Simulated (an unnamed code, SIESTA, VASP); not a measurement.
# Ni3Fe (P1, 4 atoms in the cell) computed with different codes at matched settings

Self-consistent single point, at a second geometry (atoms moved at random). First geometry:

```
Ni3Fe
1.0
    3.58763     0.00000     0.00000
    0.00000     3.58763     0.00000
    0.00000     0.00000     3.58763
Fe Ni
1 3
Direct
  0.00000   0.00000   0.00000
  0.00000   0.50000   0.50000
  0.50000   0.00000   0.50000
  0.50000   0.50000   0.00000
```
Moments meant for the start (each program seeds them in its own way; μB, in the order of the atoms Fe Ni Ni Ni): 3.0 0.5 0.5 0.5.

Second geometry:
```xyz
4
Lattice="3.5876 0.0000 0.0000 0.0000 3.5876 0.0000 0.0000 0.0000 3.5876" Properties=species:S:1:pos:R:3 pbc="T T T"
Fe    -0.0362     0.0533    -0.0109
Ni     0.0359     1.7792     1.7653
Ni     1.8448     0.0032     1.8169
Ni     1.7432     1.7519     0.0163
```
Moments meant for the start (each program seeds them in its own way; μB, in the order of the atoms Fe Ni Ni Ni): 3.0 0.5 0.5 0.5.

Shared settings, as the unnamed code writes them: kpoints.mp_grid.grid = 7 7 7; scf.occupations.method = fermi_dirac; scf.occupations.width = 0.05 eV. Potentials and cutoffs stand in the table.

```csv
code,model,ΔF from the first geometry (meV/atom),pressure (GPa),largest force (eV/Å),size of the net moment (μB/atom),cutoff
unnamed code,"PBE, default PAW files",15.2,-5.44,0.634,1.25,default
SIESTA,"GGA PBE, numerical atomic orbitals DZP, PseudoDojo PBE standard norm-conserving potentials (rewritten from UPF to PSML)",12.3,-8.03,0.542,1.26,grid 400 Ry
VASP,"PBE, VASP's PBE PAW potentials (set 64)",14.7,-5.75,0.615,1.24,300 eV
```

Size of the force on each atom (eV/Å): Sizes of forces hide their directions.

| code | Fe1 | Ni2 | Ni3 | Ni4 |
|---|---|---|---|---|
| unnamed code | 0.562 | 0.469 | 0.437 | 0.634 |
| SIESTA | 0.425 | 0.377 | 0.354 | 0.542 |
| VASP | 0.543 | 0.453 | 0.424 | 0.615 |

On the unnamed code's run: the magnetic order is the one reached from the typed start; others were not searched systematically.

The spread over the programs that give each value: ΔF from the first geometry within 2.9 meV/atom; pressure within 2.59 GPa; largest force within 0.092 eV/Å; size of the net moment within 0.02 μB/atom.

SIESTA uses small atom-centred bases, whose incompleteness enters pressures, forces and empty levels differently from a plane-wave cutoff. The unnamed code's pressure is given at a fixed set of plane waves, as the other plane-wave codes print theirs; with its correction for the finite basis it is -5.38 GPa. In the pressure, SIESTA (by 2.44) lies more than 1 GPa from the median of the plane-wave programs. In the force vectors, SIESTA (by 0.129) lies more than 0.08 eV/Å from the median of the plane-wave programs.

VASP's run is marked for a possible Pulay error in its stress at this cutoff; no cutoff test was made.

The starting cell has typed, rounded lattice constants, without a prior relaxation at this level. Its lattice was rescaled by a random factor within 2.5 % of one. For this run, on top of that: atoms moved at random.

Keys are those of the unnamed code.
